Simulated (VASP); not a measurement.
Given:

```
HfSrO3
1.0
    4.09648     0.00000     0.00000
    0.00000     4.09648     0.00000
    0.00000     0.00000     4.09648
Sr Hf O
1 1 3
Direct
  0.50000   0.50000   0.50000
  0.00000   0.00000   0.00000
  0.00000   0.50000   0.00000
  0.50000   0.00000   0.00000
  0.00000   0.00000   0.50000
```

Calculation: PBEsol GGA with spin-orbit coupling, VASP's PBE PAW potentials (set 64) (plane waves; VASP). Settings: 520 eV cut-off, 5×5×5 Γ-centred mesh, Gaussian smearing of 0.050 eV, potentials Sr_sv Hf_pv O.

Problem. The job: SrHfO$_{3}$ (space group Pm-3m), 5 atoms, PBEsol+SOC, static run with bands at 8 k-points on each of six high-symmetry lines, 520 eV, 5×5×5 Γ-centred mesh. Roughly how much core time does it take on a busy server core?

Solution. About 5 core-minutes (one run on a shared machine, a rough figure). It had 10 irreducible k-points on the mesh, besides those of the band lines, 46 bands, up to 3726 plane-wave coefficients per band (both spinor components) and 15 electronic steps.

The structure comes from a computed database's SrHfO3 entry (Pm-3m); how it stands against other phases isn't given here. It was relaxed first.
